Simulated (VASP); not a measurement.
# CrCoPt2 (P1) in VASP: single point with PBE

Aim: the single point of CrCoPt2 with PBE.

Everything below comes from runs of VASP 6.6.1. Logs are shortened: lines on timing, memory, paths and dates and some standing lists are left out, and cuts for length are marked.

## (1) The cell of the first run

The typed cell holds 4 atoms: a = 3.862 Å, b = 3.967 Å, c = 3.823 Å, α = 89.66°, β = 90.03°, γ = 90.97°.

## (2) Single point, PBE

Contents of POSCAR:

```
CrCoPt2
1.0
    3.8616670000     -0.0332430000     -0.0010450000
   -0.0332430000      3.9666190000      0.0115160000
   -0.0010250000      0.0112960000      3.8227090000
Co Pt Cr
1 2 1
Direct
    0.5207740000      0.5149530000      0.9213570000
    0.0319760000      0.4952780000      0.5126450000
    0.4838710000      0.9741790000      0.4698910000
    0.0019950000      0.0071980000      0.0352720000
```

Contents of INCAR.step1:

```
SYSTEM = CrCoPt2
  PREC = Accurate
  ENCUT = 520
  EDIFF = 1E-6
  ISMEAR = -1
  SIGMA = 0.1
  LREAL = .False.
  LASPH = .True.
  NELM = 120
  ALGO = Normal
  ISIF = 2
  LWAVE = .False.
  LCHARG = .True.
  LMAXMIX = 4
  GGA = PE
  NBANDS = 28
  GGA_COMPAT = .False.
  NEDOS = 2001
  LORBIT = 11
```

Contents of KPOINTS.step1:

```
Automatic mesh
0
Gamma
  5 5 5
  0 0 0.5
```

Contents of INCAR.step2:

```
SYSTEM = CrCoPt2
  PREC = Accurate
  ENCUT = 520
  EDIFF = 1E-6
  ISMEAR = -5
  SIGMA = 0.1
  LREAL = .False.
  LASPH = .True.
  NELM = 120
  ALGO = Normal
  ISIF = 2
  LWAVE = .False.
  LCHARG = .False.
  LMAXMIX = 4
  GGA = PE
  LORBIT = 11
  NEDOS = 2001
  ICHARG = 11
  GGA_COMPAT = .False.
```

Contents of KPOINTS.step2:

```
regular mesh
0
Gamma
  8 8 8
  0 0 0
```

Potentials or basis: VASP PAW PBE potentials, release 64 (Co, Pt, Cr_pv).

Run with:

```console
> cat potpaw_PBE.64/Co/POTCAR potpaw_PBE.64/Pt/POTCAR potpaw_PBE.64/Cr_pv/POTCAR > POTCAR
> cp INCAR.step1 INCAR
> cp KPOINTS.step1 KPOINTS
> mpirun -np 1 vasp_std > vasp.out
> cp INCAR.step2 INCAR
> cp KPOINTS.step2 KPOINTS
> mpirun -np 1 vasp_std > vasp.out
```

OUTCAR:

```text
SYSTEM = CrCoPt2
   PREC = Accurate
   ENCUT = 520
   EDIFF = 1E-6
   ISMEAR = -5
   LREAL = .False.
   LASPH = .True.
   NELM = 120
   ISIF = 2
   GGA = PE
   LORBIT = 11
   ICHARG = 11

 ion  position               nearest neighbor table
   1  0.521  0.515  0.921-   2 2.45   3 2.51   2 2.52   4 2.71   3 2.76   3 2.79   4 2.80   4 2.85
                             4 2.86   2 2.95   3 2.99   2 3.00
   2  0.032  0.495  0.513-   1 2.45   1 2.52   3 2.56   4 2.67   4 2.73   3 2.73   4 2.78   4 2.86
                             3 2.87   3 2.94   1 2.95   1 3.00
   3  0.484  0.974  0.470-   4 2.50   1 2.51   2 2.56   4 2.60   2 2.73   1 2.76   1 2.79   4 2.86
                             2 2.87   2 2.94   4 2.95   1 2.99
   4  0.002  0.007  0.035-   3 2.50   3 2.60   2 2.67   1 2.71   2 2.73   2 2.78   1 2.80   1 2.85
                             1 2.86   3 2.86   2 2.86   3 2.95

  LATTYP: Found a triclinic cell.
 ALAT       =     3.9667750133
 B/A-ratio  =     0.9735390112
 C/A-ratio  =     0.9636860710
 COS(alpha) =     0.0005641573
 COS(beta)  =     0.0058601915
 COS(gamma) =     0.0169886348

  Lattice vectors:

 A1 = (  -0.0332430000,   3.9666190000,   0.0115160000)
 A2 = (  -3.8616670000,   0.0332430000,   0.0010450000)
 A3 = (  -0.0010250000,   0.0112960000,   3.8227090000)

Analysis of symmetry for initial positions (statically):
=====================================================================
 Subroutine PRICEL returns:
 Original cell was already a primitive cell.

 Routine SETGRP: Setting up the symmetry group for a
 triclinic supercell.

 Subroutine GETGRP returns: Found  1 space group operations
 (whereof  1 operations were pure point group operations)
 out of a pool of  2 trial point group operations.

The static configuration has the point symmetry C_1 .

Analysis of symmetry for dynamics (positions and initial velocities):
=====================================================================
 Subroutine PRICEL returns:
 Original cell was already a primitive cell.

 Routine SETGRP: Setting up the symmetry group for a
 triclinic supercell.

 Subroutine GETGRP returns: Found  1 space group operations
 (whereof  1 operations were pure point group operations)
 out of a pool of  2 trial point group operations.

The dynamic configuration has the point symmetry C_1 .

 Subroutine INISYM returns: Found  1 space group operations
 (whereof  1 operations are pure point group operations),
 and found     1 'primitive' translations

----------------------------------------------------------------------------------------

                                     Primitive cell

  volume of cell :      58.5506

  direct lattice vectors                    reciprocal lattice vectors
     3.861667000 -0.033243000 -0.001045000     0.258974223  0.002170199  0.000063027
    -0.033243000  3.966619000  0.011516000     0.002170199  0.252124219 -0.000744438
    -0.001025000  0.011296000  3.822709000     0.000064257 -0.000758937  0.261596852

  length of vectors
     3.861810224  3.966775013  3.822725827     0.258983323  0.252134658  0.261597960

  position of ions in fractional coordinates (direct lattice)
     0.520774000  0.514953000  0.921357000
     0.031976000  0.495278000  0.512645000
     0.483871000  0.974179000  0.469891000
     0.001995000  0.007198000  0.035272000

  ion indices of the primitive-cell ions
   primitive index   ion index
                 1           1
                 2           2
                 3           3
                 4           4

----------------------------------------------------------------------------------------

 KPOINTS: regular mesh

Automatic generation of k-mesh.
 Grid dimensions read from file:
 generate k-points for:    8    8    8

 Generating k-lattice:

  Cartesian coordinates                     Fractional coordinates (reciprocal lattice)
     0.032371778  0.000271275  0.000007878     0.125000000 -0.000000000  0.000000000
     0.000271275  0.031515527 -0.000093055     0.000000000  0.125000000 -0.000000000
     0.000008032 -0.000094867  0.032699606     0.000000000 -0.000000000  0.125000000

  Length of vectors
     0.032372915  0.031516832  0.032699745

  Shift w.r.t. Gamma in fractional coordinates (k-lattice)
     0.000000000  0.000000000  0.000000000

 TETIRR: Found   1536 inequivalent tetrahedra from     3072

 Subroutine IBZKPT returns following result:
 ===========================================

 Found    260 irreducible k-points:

 Following reciprocal coordinates:
            Coordinates               Weight
  0.000000  0.000000  0.000000      1.000000
  0.125000 -0.000000 -0.000000      2.000000
  0.250000 -0.000000 -0.000000      2.000000
  0.375000  0.000000 -0.000000      2.000000
  0.500000 -0.000000 -0.000000      1.000000
 -0.000000  0.125000  0.000000      2.000000
[... 16 lines left out ...]
  0.125000  0.375000  0.000000      2.000000
  0.250000  0.375000  0.000000      2.000000
 [... further k-points ...]
   k-points           NKPTS =    260   k-points in BZ     NKDIM =    260   number of bands    NBANDS=     24
   number of dos      NEDOS =   2001   number of ions     NIONS =      4
   total plane-waves  NPLWV =  25200
   dimension x,y,z NGX =    30 NGY =   30 NGZ =   28
   dimension x,y,z NGXF=    60 NGYF=   60 NGZF=   56
   ions per type =               1   2   1
   NGX,Y,Z   is equivalent  to a cutoff of  12.91, 12.57, 12.18 a.u.
   NGXF,Y,Z  is equivalent  to a cutoff of  25.83, 25.15, 24.35 a.u.
 SYSTEM =  CrCoPt2
   PREC   = accura    normal or accurate (medium, high low for compatibility)
   ISTART =      0    job   : 0-new  1-cont  2-samecut
   ICHARG =     11    charge: 1-file 2-atom 10-const
   ISPIN  =      1    spin polarized calculation?
   LNONCOLLINEAR =      F non collinear calculations
   LSORBIT =      F    spin-orbit coupling
   LASPH  =      T    aspherical Exc in radial PAW
   ENCUT  =  520.0 eV  38.22 Ry    6.18 a.u.   7.18  7.38  7.11*2*pi/ulx,y,z
   NELM   =    120;   NELMIN=  2; NELMDL=  0     # of ELM steps
   EDIFF  = 0.1E-05   stopping-criterion for ELM
   LREAL  =      F    real-space projection
   EDIFFG = 0.1E-04   stopping-criterion for IOM
   NSW    =      0    number of steps for IOM
   IBRION =     -1    ionic relax: 0-MD 1-quasi-New 2-CG
   NFREE  =      0    steps in history (QN), initial steepest desc. (CG)
   ISIF   =      2    stress and relaxation
   ISYM   =      2    0-nonsym 1-usesym 2-fastsym
   POTIM  = 0.5000    time-step for ionic-motion
   TEBEG  =    0.0;   TEEND  =   0.0 temperature during run
   PSTRESS=    0.0 pullay stress
   NELECT =      41.0000    total number of electrons
   NUPDOWN=      -1.0000    fix difference up-down
   EMIN   =  10.00;   EMAX   =-10.00  energy-range for DOS
   EFERMI =   0.00;   METHOD = LEGACY
   ISMEAR =    -5;   SIGMA  =   0.10  broadening in eV -4-tet -1-fermi 0-gaus
   EFERMI_NEDOS =   21; number of points for ismear=-14 and -15
   IALGO  =     38    algorithm
   IMIX   =      4    mixing-type and parameters
     AMIX     =   0.40;   BMIX     =  1.00
     AMIX_MAG =   1.60;   BMIX_MAG =  1.00
  volume/ion in A,a.u.               =      14.64        98.78
  Fermi-wavevector in a.u.,A,eV,Ry     =   1.453759  2.747205 28.754744  2.113414
  Thomas-Fermi vector in A             =   2.570988
   LORBIT       =     11    0 simple, 1 ext, 2 COOP (PROOUT), +10 PAW based schemes
   GGA     = PE    functional components
   LHFCALC =     F    Hartree Fock is set to
   AEXX    =    0.0000 exact exchange contribution
   IVDW    =     0    specifies the selected vdW correction
   LEPSILON=     F    determine dielectric tensor
   LRPA    =     F    only Hartree local field effects (RPA)
 non-spin polarized calculation
 Fermi weights with tetrahedron method with Bloechl corrections
  energy-cutoff  :      520.00
  volume of cell :       58.55
 maximum number of plane-waves:      1592
 NGX is ok and might be reduce to    30

 number of electron      40.9999978 magnetization

 Free energy of the ion-electron system (eV)
  ---------------------------------------------------
  ext. energy  EPLUGINS =         0.00000000
  ---------------------------------------------------
  free energy    TOTEN  =       -27.90599338 eV

  energy without entropy =      -27.90599338  energy(sigma->0) =      -27.90599338

 E-fermi :   9.6921     XC(G=0): -12.8525

 val. band max:        9.7689479039   @ k =   0.0000   0.0000   0.0000
 cond. band min:       9.6333093897   @ k =   0.5000   0.5000   0.0000
 fundamental gap:     -0.1356385143
 Fermi energy:         9.6921209298

 k-point     1 :       0.0000    0.0000    0.0000
  band No.  band energies     occupation
      1     -33.7838      2.00000
      2     -33.7402      2.00000
      3     -33.7281      2.00000
      4       0.5683      2.00000
      5       3.1482      2.00000
      6       3.7123      2.00000
[... 16 lines left out ...]
     23      10.8199      0.00000
     24      10.8947      0.00000

 k-point     2 :       0.1250   -0.0000   -0.0000
  band No.  band energies     occupation
      1     -33.7841      2.00000
      2     -33.7409      2.00000
      3     -33.7281      2.00000
      4       0.7722      2.00000
      5       3.2795      2.00000
      6       3.8121      2.00000
[... 16 lines left out ...]
     23      10.7399      0.00000
     24      10.8245      0.00000

 k-point     3 :       0.2500   -0.0000   -0.0000
  band No.  band energies     occupation
      1     -33.7848      2.00000
      2     -33.7425      2.00000
      3     -33.7281      2.00000
      4       1.3637      2.00000
      5       3.6180      2.00000
      6       4.0997      2.00000
[... 16 lines left out ...]
     23      10.2681      0.00000
     24      10.3982      0.00000
[... 514 lines left out ...]
 k-point    23 :       0.1250    0.3750    0.0000
  band No.  band energies     occupation
      1     -33.7847      2.00000
      2     -33.7410      2.00000
      3     -33.7319      2.00000
      4       2.3469      2.00000
      5       3.9071      2.00000
      6       4.4709      2.00000
[... 16 lines left out ...]
     23      10.0841      0.00000
     24      10.2155      0.00000

 k-point    24 :       0.2500    0.3750    0.0000
  band No.  band energies     occupation
      1     -33.7854      2.00000
      2     -33.7426      2.00000
      3     -33.7318      2.00000
      4       2.7400      2.00000
      5       4.2142      2.00000
      6       4.5441      2.00000
[... 16 lines left out ...]
     23      10.0052      0.00000
     24      10.3693      0.00000

 [... further k-points ...]
[... 5 lines left out ...]
  --------------------------------------------------------------------------------------
  -------------------------------------------------------------------------------------
  Total       -2.2166478     -4.9038195     -3.3312771      1.1201821     -0.8380183      0.7993326
  in kB      -60.6562851   -134.1879736    -91.1569697     30.6526315    -22.9315088     21.8729140
  external PRESSURE =     -95.3337428 kB  Pullay stress =       0.0000000 kB

 VOLUME and BASIS-vectors are now :
 -----------------------------------------------------------------------------
  energy-cutoff  :      520.00
  volume of cell :       58.55
      direct lattice vectors                 reciprocal lattice vectors
     3.861667000 -0.033243000 -0.001045000     0.258974223  0.002170199  0.000063027
    -0.033243000  3.966619000  0.011516000     0.002170199  0.252124219 -0.000744438
    -0.001025000  0.011296000  3.822709000     0.000064257 -0.000758937  0.261596852

 POSITION                                       TOTAL-FORCE (eV/Angst)
 -----------------------------------------------------------------------------------
      1.99299      2.03572      3.52747         0.336043     -0.472240      2.238090
      0.10649      1.96931      1.96536        -1.552274     -0.858768     -0.944192
      1.83568      3.85342      1.80697         1.401904      1.373443     -0.224291
      0.00743      0.02888      0.13492        -0.185673     -0.042435     -1.069607
 -----------------------------------------------------------------------------------
    total drift:                                0.001273     -0.009580      0.021635

  FREE ENERGIE OF THE ION-ELECTRON SYSTEM (eV)
  ---------------------------------------------------
  free  energy   TOTEN  =       -27.9059933809 eV

  energy  without entropy=      -27.9059933809  energy(sigma->0) =      -27.90599338

 total charge

# of ion       s       p       d       tot
------------------------------------------
    1        0.402   0.412   7.334   8.148
    2        0.720   0.639   7.987   9.346
    3        0.723   0.641   7.976   9.340
    4        0.323   6.249   3.976  10.548
--------------------------------------------------
tot          2.167   7.942  27.273  37.383
```

Run time: 2.8 min. Hardware: 1 thread of Intel Xeon 8481C, shared host; peak memory 0.48 GiB.

What came out:

```yaml
Valence_electrons_inside_the_program's_atomic_spheres: Co 8.15; Pt 9.35, 9.34; Cr 10.55
```

Caveat: spin-orbit coupling is left out, which moves the levels of the heavy elements; the run has no spin polarisation.
